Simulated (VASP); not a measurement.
A VASP calculation is set up with these files.

INCAR:
```
SYSTEM = CoGa
PREC = Accurate
ENCUT = 180
EDIFF = 1E-6
NELM = 100
ALGO = Normal
LREAL = .FALSE.
LASPH = .TRUE.
ISMEAR = 1
SIGMA = 0.1
GGA = PE
LMAXMIX = 4
LWAVE = .FALSE.
LCHARG = .FALSE.
ISIF = 3
IBRION = 2
NSW = 40
EDIFFG = -0.01
```

### KPOINTS
```
Automatic mesh
0
Gamma
10 10 10
0 0 0
```

**POSCAR**
```
CoGa
1
    2.8800000000     0.0000000000     0.0000000000
    0.0000000000     2.8800000000     0.0000000000
    0.0000000000     0.0000000000     2.8800000000
Ga Co
1 1
Direct
  0.5000000000   0.5000000000   0.5000000000
  0.0000000000   0.0000000000   0.0000000000
```

POTCAR, in this order: Ga_d Co (PBE.64 set). Program: vasp_std.

The run wrote:

File standard output:
```
 POSCAR found type information on POSCAR GaCo
 POSCAR found :  2 types and       2 ions
 Reading from existing POTCAR
 Reading from existing POTCAR
 LDA part: xc-table for (Slater+PW92), standard interpolation
 POSCAR, INCAR and KPOINTS ok, starting setup
 WAVECAR not read
 entering main loop
       N       E                     dE             d eps       ncg     rms          rms(c)
DAV:   1     0.485525853739E+02    0.48553E+02   -0.62046E+03  1941   0.109E+03
DAV:   2    -0.873052881125E+01   -0.57283E+02   -0.56020E+02  1778   0.206E+02
DAV:   3    -0.101863468276E+02   -0.14558E+01   -0.14530E+01  1939   0.336E+01
DAV:   4    -0.101947609730E+02   -0.84141E-02   -0.84137E-02  2073   0.242E+00
DAV:   5    -0.101948791113E+02   -0.11814E-03   -0.11814E-03  1960   0.259E-01    0.146E+01
DAV:   6    -0.111990972466E+02   -0.10042E+01   -0.36363E+01  1701   0.535E+01    0.128E+01
DAV:   7    -0.814854842306E+01    0.30505E+01   -0.12290E+01  1743   0.348E+01    0.210E+00
DAV:   8    -0.812559626483E+01    0.22952E-01   -0.31574E-01  2124   0.551E+00    0.584E-01
DAV:   9    -0.812436499239E+01    0.12313E-02   -0.71358E-03  1963   0.891E-01    0.210E-01
DAV:  10    -0.812406240941E+01    0.30258E-03   -0.11506E-03  2209   0.382E-01    0.355E-02
DAV:  11    -0.812407453059E+01   -0.12121E-04   -0.26380E-05  2111   0.473E-02    0.377E-03
DAV:  12    -0.812407515737E+01   -0.62677E-06   -0.14339E-07  1302   0.383E-03
   1 F= -.81240752E+01 E0= -.81244155E+01  d E =-.812408E+01
 curvature:   0.00 expect dE= 0.000E+00 dE for cont linesearch  0.000E+00
 trial: gam= 0.00000 g(F)=  0.000E+00 g(S)=  0.786E+02 ort = 0.000E+00 (trialstep = 0.100E+01)
 search vector abs. value=  0.786E+02
 bond charge predicted

 -----------------------------------------------------------------------------
|                                                                             |
|     EEEEEEE  RRRRRR   RRRRRR   OOOOOOO  RRRRRR      ###     ###     ###     |
|     E        R     R  R     R  O     O  R     R     ###     ###     ###     |
|     E        R     R  R     R  O     O  R     R     ###     ###     ###     |
|     EEEEE    RRRRRR   RRRRRR   O     O  RRRRRR       #       #       #      |
|     E        R   R    R   R    O     O  R   R                               |
|     E        R    R   R    R   O     O  R    R      ###     ###     ###     |
|     EEEEEEE  R     R  R     R  OOOOOOO  R     R     ###     ###     ###     |
|                                                                             |
|     Orbital orthonormalization failed in the inversion of matrix            |
|     LAPACK: Routine ZPOTRF failed! kpoint: 1 spin: 1                        |
|                                                                             |
|     Possible solutions for this issue are:                                  |
|     - Please check whether the atoms are too close to each other.           |
|     - Decreasing POTIM might help during relaxations or MDs.                |
|     - Deleting CHGCAR or WAVECAR if incompatible with the structure.        |
|     - Try calculating without symmetrizing (ISYM = 0 or ISYM = -1).         |
|                                                                             |
|       ---->  I REFUSE TO CONTINUE WITH THIS SICK JOB ... BYE!!! <----       |
|                                                                             |
 -----------------------------------------------------------------------------
```

**Question.** Read the log: what went wrong, and how is it fixed?

**Answer.** The cause: ENCUT is too low for a cell relaxation, so a huge Pulay stress distorts the volume at the first trial step and the run crashes. VASP stops with an error: Orbital orthonormalization failed in the inversion of matrix LAPACK: Routine ZPOTRF failed! kpoint: 1 spin: 1 Possible solutions for this issue are: - Please check whether the atoms are too close to each other. - Decreasing POTIM might help during relaxations or MDs. - Deleting CHGCAR or WAVECAR if incompatible with the structure. - Try calculating without symmetrizing (ISYM = 0 or ISYM = -1). ----> I REFUSE TO CONTINUE WITH THIS SICK JOB ... BYE!!! <---- To mend it, set ENCUT = 400.

The mended run (PBE GGA, plane waves, VASP's PBE PAW potentials (set 64)) converges, and its OSZICAR ends with
```
   3 F= -.10475943E+02 E0= -.10476181E+02  d E =-.219083E-04
```

The compound is CoGa in the CsCl type structure. The mended run relaxed the cell, to a = 2.879 Å. The run is not spin-polarised, so no magnetic state was tried.
